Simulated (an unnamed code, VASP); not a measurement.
# ZnSe in two plane-wave programs, part 2 of 2

Wanted: the spread between two codes on one cell, functional and k mesh. The cell is generated by rule, not measured, and may not be a known phase. Of the first pair: The structure shown is the start of the unnamed-code relaxation below; VASP solves that cell, so the two are compared at the walk's first step.

VASP 6.6.1 and the unnamed code.

So far: Starting point; the unnamed code: relaxation, PBE; VASP: single point, PBE, start cell, pair 1.

## Step 3: VASP: single point, PBE, start cell, pair 1 (continued)

Level of this step: PBE; plane waves and PAW (Zn, Se); invented cell (VASP).

Numbers of over 12 decimals in the logs are rounded to 6 here.

From OUTCAR (step 3):

```text
ion  position               nearest neighbor table
   1  0.000  0.000  0.000-   4 2.42   6 2.56   6 2.56   6 2.56
   2  0.333  0.667  0.333-   5 2.42   4 2.56   4 2.56   4 2.56
   3  0.667  0.333  0.667-   6 2.42   5 2.56   5 2.56   5 2.56
   4  0.000  0.000  0.250-   1 2.42   2 2.56   2 2.56   2 2.56
   5  0.333  0.667  0.583-   2 2.42   3 2.56   3 2.56   3 2.56
   6  0.667  0.333  0.917-   3 2.42   1 2.56   1 2.56   1 2.56

  LATTYP: Found a hexagonal cell.
 ALAT       =     4.2000000000
 C/A-ratio  =     2.3094885714

 Subroutine GETGRP returns: Found  6 space group operations
 (whereof  6 operations were pure point group operations)

The static configuration has the point symmetry C_3v.

 Found     24 irreducible k-points:

   k-points           NKPTS =     24   k-points in BZ     NKDIM =     24   number of bands    NBANDS=     33

   dimension x,y,z NGX =    28 NGY =   28 NGZ =   64
   dimension x,y,z NGXF=    56 NGYF=   56 NGZF=  128

   ENCUT  =  400.0 eV  29.40 Ry    5.42 a.u.   6.85  6.85 15.82*2*pi/ulx,y,z

   NELECT =      54.0000    total number of electrons

 k-points in reciprocal lattice and weights: Automatic mesh
   0.00000000  0.00000000  0.00000000       0.007
   0.16666667 -0.00000000  0.00000000       0.042
   0.33333333 -0.00000000  0.00000000       0.042
   0.50000000 -0.00000000  0.00000000       0.021
   0.16666667  0.16666667  0.00000000       0.042
   0.33333333  0.16666667  0.00000000       0.083
   0.33333333  0.33333333  0.00000000       0.014
   0.00000000  0.00000000  0.25000000       0.014
   0.16666667 -0.00000000  0.25000000       0.042
[...]
0.33333333  0.16666667  0.50000000       0.083
   0.33333333  0.33333333  0.50000000       0.014

 average (electrostatic) potential at core
       1 -37.5968       2 -37.5968       3 -37.5968       4 -56.4754       5 -56.4754
       6 -56.4754

 E-fermi :   1.4650

 k-point     1 :       0.0000    0.0000    0.0000
  band No.  band energies     occupation
    ...
     23       0.1876      2.00000
     24       0.1876      2.00000
     25       0.9007      2.00000
     26       0.9007      2.00000
     27       1.0072      2.00000
     28       1.9229      0.00000
     29       3.2367      0.00000
     30       3.2367      0.00000
     31       6.5276      0.00000
     32       6.5276      0.00000
    ...

 k-point     2 :       0.1667   -0.0000    0.0000
  band No.  band energies     occupation
    ...
     23      -0.3734      2.00000
     24      -0.3134      2.00000
     25       0.2166      2.00000
     26       0.6131      2.00000
     27       0.7603      2.00000
     28       3.3037      0.00000
     29       4.1758      0.00000
     30       4.2288      0.00000
     31       6.2894      0.00000
     32       6.4399      0.00000
    ...

 k-point     3 :       0.3333   -0.0000    0.0000
  band No.  band energies     occupation
    ...
     23      -0.8794      2.00000
     24      -0.8270      2.00000
     25      -0.0455      2.00000
     26       0.0691      2.00000
     27       0.1159      2.00000
     28       4.1661      0.00000
     29       4.2512      0.00000
     30       4.7255      0.00000
     31       5.1409      0.00000
     32       6.9717      0.00000
    ...

  Total       -3.6797848     -3.6797854      1.4113287      0.0000000      0.0000000      0.0000000
  in kB      -39.7867662    -39.7867729     15.2596439      0.0000000      0.0000000      0.0000000
  external PRESSURE =     -21.4379651 kB  Pullay stress =       0.0000000 kB

  energy-cutoff  :      400.00
  volume of cell :      148.18
      direct lattice vectors                 reciprocal lattice vectors
     4.200000000  0.000000000  0.000000000     0.238095238  0.137464338  0.000000000
    -2.100000000  3.637307000  0.000000000     0.000000000  0.274928677  0.000000000
     0.000000000  0.000000000  9.699852000     0.000000000  0.000000000  0.103094356

 POSITION                                       TOTAL-FORCE (eV/Angst)
 -----------------------------------------------------------------------------------
      0.00000      0.00000      0.00000        -0.000000     -0.000000     -0.308248
     -0.00000      2.42487      3.23328        -0.000000     -0.000000     -0.308248
      2.10000      1.21244      6.46657        -0.000000     -0.000000     -0.308248
      0.00000      0.00000      2.42496         0.000000     -0.000000      0.308248
     -0.00000      2.42487      5.65825         0.000000     -0.000000      0.308248
      2.10000      1.21244      8.89153         0.000000      0.000000      0.308248
 -----------------------------------------------------------------------------------
    total drift:                               -0.000004     -0.000013     -0.000019

  FREE ENERGIE OF THE ION-ELECTRON SYSTEM (eV)
  ---------------------------------------------------
  free  energy   TOTEN  =       -17.9452913863 eV

  energy  without entropy=      -17.9452913863  energy(sigma->0) =      -17.94529139

 total charge
# of ion       s       p       d       tot
------------------------------------------
    1        0.520   0.389   9.779  10.688
    2        0.520   0.389   9.779  10.688
    3        0.520   0.389   9.779  10.688
    4        1.441   2.386   0.024   3.850
    5        1.441   2.386   0.024   3.850
    6        1.441   2.386   0.024   3.850
--------------------------------------------------
tot          5.882   8.324  29.411  43.616

[... 3 further parts left out ...]
```

The run ends at a pressure of -2.14 GPa, with forces up to 0.31 eV/Å.

## Step 4: Comparison

Known differences besides the potentials themselves: fixed occupations in the unnamed code, narrow Gaussian smearing in VASP; the data sets hold 84 valence electrons in the unnamed code (on its default PAW (the set named soft_2) files) and 54 in VASP; the cutoff is 420 eV in the unnamed code and 400 eV in VASP. Total energies have different zeros and are not compared.

Forces (eV/Å; atoms numbered as in POSCAR):

```tsv
atom	unnamed code x, y, z	VASP x, y, z
Zn1	0.000, 0.000, -0.299	0.000, 0.000, -0.308
Zn2	0.000, 0.000, -0.299	0.000, 0.000, -0.308
Zn3	0.000, 0.000, -0.299	0.000, 0.000, -0.308
Se4	0.000, 0.000, 0.299	0.000, 0.000, 0.308
Se5	0.000, 0.000, 0.299	0.000, 0.000, 0.308
Se6	0.000, 0.000, 0.299	0.000, 0.000, 0.308
```

The forces differ by 5.5 meV/Å r.m.s., which is 3.1 % of the r.m.s. force of 0.178 eV/Å (both taken over all components).

## Step 5: unnamed code: relaxation, PBE

This run makes the geometry at which the two programs are then compared. The cell compared in this pair holds 148.50 Å³, against 148.18 Å³ for the pair before.

The structure compared here is the end of the unnamed-code relaxation.

This is the run of step 2 again, met here at its other cell.

## Step 6: VASP: single point, PBE, cell relaxed in part, pair 2

The same cell, functional and mesh now go to VASP, with its own data sets.

Contents of INCAR:

```
SYSTEM = ZnSe
PREC = Accurate
ENCUT = 500
EDIFF = 1E-06
NELM = 120
ISMEAR = 0
SIGMA = 0.01
LREAL = .FALSE.
ALGO = Normal
GGA = PE
NBANDS = 33
LORBIT = 11
LWAVE = .FALSE.
LCHARG = .FALSE.
ISIF = 2
LASPH = .TRUE.
GGA_COMPAT = .FALSE.
EFERMI = MIDGAP
KPAR = 2
```

Contents of POSCAR:

```
ZnSe
1.0
    4.2000000000      0.0000000000      0.0000000000
   -2.1000000000      3.6373066959      0.0000000000
    0.0000000000      0.0000000000      9.7206777533
Zn Se
3 3
Direct
    0.0000000000      0.0000000000      0.9972955964
    0.3333333333      0.6666666667      0.3306289298
    0.6666666667      0.3333333333      0.6639622631
    0.0000000000      0.0000000000      0.2527044036
    0.3333333333      0.6666666667      0.5860377369
    0.6666666667      0.3333333333      0.9193710702
```

Contents of KPOINTS:

```
Automatic mesh
0
Gamma
6 6 4
0 0 0
```

PAW data sets: Zn and Se (PBE family, release 64).

Run with:

```bash
$ mpirun -np 2 vasp_std
```

What it wrote:

```text
[... set-up lines as in an earlier step ...]
 entering main loop
       N       E                     dE             d eps       ncg     rms          rms(c)
DAV:   1     0.372809206784E+03    0.37281E+03   -0.24679E+04  1584   0.178E+03
DAV:   2     0.222096035510E+02   -0.35060E+03   -0.34201E+03  1624   0.385E+02
DAV:   3    -0.177863148874E+02   -0.39996E+02   -0.39749E+02  1857   0.127E+02
DAV:   4    -0.188639999060E+02   -0.10777E+01   -0.10756E+01  1777   0.207E+01
[...]
DAV:  12    -0.179744884408E+02   -0.55044E-05   -0.30554E-05  2094   0.866E-02    0.751E-03
DAV:  13    -0.179744924132E+02   -0.39723E-05   -0.12990E-05  1695   0.247E-02    0.340E-03
DAV:  14    -0.179744920531E+02    0.36009E-06   -0.13264E-06  1422   0.801E-03
   1 F= -.17974492E+02 E0= -.17974492E+02  d E =0.000000E+00
```

Parts of OUTCAR (step 6):

```text
  Total       -3.3101277     -3.3101277      0.1863308      0.0000000      0.0000000     -0.0000000
  in kB      -35.7132658    -35.7132658      2.0103401      0.0000000      0.0000000     -0.0000000
  external PRESSURE =     -23.1387305 kB  Pullay stress =       0.0000000 kB

 POSITION                                       TOTAL-FORCE (eV/Angst)
 -----------------------------------------------------------------------------------
      0.00000      0.00000      9.69439        -0.000000      0.000000     -0.003844
     -0.00000      2.42487      3.21394        -0.000000      0.000000     -0.003844
      2.10000      1.21244      6.45416         0.000000     -0.000000     -0.003844
      0.00000      0.00000      2.45646        -0.000000     -0.000000      0.003844
     -0.00000      2.42487      5.69668         0.000000     -0.000000      0.003844
      2.10000      1.21244      8.93691         0.000000      0.000000      0.003844
 -----------------------------------------------------------------------------------
    total drift:                                0.000000      0.000000      0.002128

  FREE ENERGIE OF THE ION-ELECTRON SYSTEM (eV)
  ---------------------------------------------------
  free  energy   TOTEN  =       -17.9744920531 eV

  energy  without entropy=      -17.9744920531  energy(sigma->0) =      -17.97449205

[... 1 part as in an earlier step ...]

[... 2 further parts left out ...]
[key lines of the parts left out:]
E-fermi :   1.4712
```

The run ends at a pressure of -2.31 GPa, with forces up to 0.0038 eV/Å.

## Step 7: Side by side

What differs besides the data sets and the points named for the pairs above, as far as they apply: the data sets hold 84 valence electrons in the unnamed code (on its default PAW (the set named soft_2) files) and 54 in VASP; the cutoff is 420 eV in the unnamed code and 500 eV in VASP; the unnamed code's pressure holds a Pulay correction, VASP's none. Total energies have different zeros and are not compared.

Compared:

```tsv
quantity	unnamed code	VASP	difference
pressure (GPa)	-2.47	-2.31	-0.15
gap on the k mesh (eV)	0.818	0.816	+0.002
```

The largest component of a force difference here is 4 meV/Å. A gap on the mesh is an upper bound, since the band edges may lie between its points.

## Step 8: Outcome

```
r.m.s. force difference (single point, PBE, start cell, pair 1)                   : 5.5 meV/Å
difference in gap on the k mesh (single point, PBE, cell relaxed in part, pair 2) : 0.0019 eV
```

**Reading.** The r.m.s. force difference is 5.5 meV/Å (single point, PBE, start cell, pair 1), within the 12 meV/Å picked in this series as the mark of a large difference. The data sets hold unlike numbers of valence electrons (84 in the unnamed code and 54 in VASP), so part of the differences may come from the potentials. Such differences can come from data sets, numerical settings and the points named under the comparisons, not from the functional's error against experiment.

[Lines on the potential files, build, host, timing and source positions are cut from VASP's logs without a mark.]

[Logs are printed without paths, hosts, clocks, repeated set-up lines and the standing remarks that a program may print on its own settings, such as how far it seeks lower states.]

[Hosts, paths, dates, database ids (printed as entryN), source tags and the programs' standing remarks are cut or masked in the printed files.]

[VASP runs that did not converge can be left out without a line of their own.]
